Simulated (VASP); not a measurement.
Level of theory: PBE GGA, VASP's PBE PAW potentials (set 64) (plane waves; VASP).

Input for VASP

File POSCAR:
```
Mg(AlGe)2
6.754120
  0.6060833980   0.0000000000   0.0000000000
 -0.3030416990   0.5248836266   0.0000000000
  0.0000000000   0.0000000000   1.0000000000
Mg Al Ge
1 2 2
direct
  0.0000000000   0.0000000000   0.0000000000
  0.6666670000   0.3333330000   0.3675900000
  0.3333330000   0.6666670000   0.6324100000
  0.6666670000   0.3333330000   0.7569500000
  0.3333330000   0.6666670000   0.2430500000
```

### INCAR
```
! general
SYSTEM  = Mg(AlGe)2
PREC    = Accurate
ENCUT   = 400
LREAL   = F
LASPH   = T

! electronic loop
EDIFF   = 1E-6
NELM    = 100
ALGO    = Normal
LMAXMIX = 4

! smearing
ISMEAR  = 1
SIGMA   = 0.1

! functional
GGA     = PE

! ions
ISIF    = 2

! output
LWAVE   = F
LCHARG  = F
```

File KPOINTS:
```
Automatic mesh
0
Gamma
  8 8 4
```

POTCAR, in this order: Mg Al Ge_d (PBE.64 set). Program: vasp_std.

Task: What does the run give for the energy per atom (σ→0), pressure, largest force?

Result: 
```json
{
 "energy per atom (σ→0)": "-3.688 eV/atom",
 "pressure": "1.81 GPa",
 "largest_force": "0.01152 Ry/bohr"
}
```

File OSZICAR:
```
...
DAV:   7    -0.184425924255E+02    0.12933E+00   -0.49061E-01  1742   0.364E+00    0.609E-01
DAV:   8    -0.184400547573E+02    0.25377E-02   -0.47013E-02  1852   0.201E+00    0.260E-01
DAV:   9    -0.184399770605E+02    0.77697E-04   -0.56795E-03  1798   0.562E-01    0.861E-02
DAV:  10    -0.184398150352E+02    0.16203E-03   -0.72501E-04  1776   0.195E-01    0.249E-02
DAV:  11    -0.184398321179E+02   -0.17083E-04   -0.92299E-05  1884   0.570E-02    0.118E-02
DAV:  12    -0.184398308173E+02    0.13006E-05   -0.12571E-05  1518   0.187E-02    0.344E-03
DAV:  13    -0.184398313318E+02   -0.51450E-06   -0.17716E-06  1440   0.979E-03
   1 F= -.18439831E+02 E0= -.18439457E+02  d E =-.112341E-02
```

The structure comes from a computed database's Al2MgGe2 entry (P-3m1); how it stands against other phases isn't given here. The cell was not relaxed at this level.
